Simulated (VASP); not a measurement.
```xyz
4
Lattice="4.7231 0.0000 0.0000 0.0000 4.7231 0.0000 0.0000 0.0000 5.9515" Properties=species:S:1:pos:R:3 pbc="T T T"
Yb     2.3615     0.0000     1.4093
Yb     0.0000     2.3615     4.5421
Se     0.0000     0.0000     0.0000
Se     2.3615     2.3615     0.0000
```

The base run (VASP): PBE GGA, plane waves, VASP's PBE PAW potentials (set 64). Numerical set-up: 400 eV cut-off, 4×4×4 Γ-centred mesh, Gaussian smearing of 0.050 eV, potentials Yb_2 Se.

The 4f electrons are frozen in the core of the lanthanide potential, so 4f levels, which can set the real gap, are missing. The potential is for divalent Yb, whose full 4f shell carries no magnetic moment.

One setting is varied; ΔE counts from the most expensive setting. The base run took about 10 core-seconds. The timings are rough (shared machines, no repeats); factors under 2 mean little.

The pressure holds a Pulay error that falls with the cut-off, as the column shows.

| setting | cost over the base run | electronic steps | ΔE (meV/atom) | pressure (GPa) |
|---|---|---|---|---|
| ENCUT = 200 | within a factor of 2 | 15 | 6.2 | 4.40 |
| base run | reference | 15 | 0.2 | 4.92 |
| ENCUT = 450 | within a factor of 2 | 15 | 0.1 | 4.93 |
| ENCUT = 500 | within a factor of 2 | 15 | 0.1 | 4.94 |
| ENCUT = 600 | within a factor of 2 | 15 | 0.0 | 4.94 |
| ENCUT = 650 | about 3 times | 15 | 0.0 | 4.94 |
| ENCUT = 800 | about 3 times | 15 | 0.0 | 4.94 |

Left out are runs that failed, have no time on record or changed the cell.

The structure was generated: YbSe was put into the litharge type (P4/nmm), which need not be its known phase. The cell was not relaxed at this level.
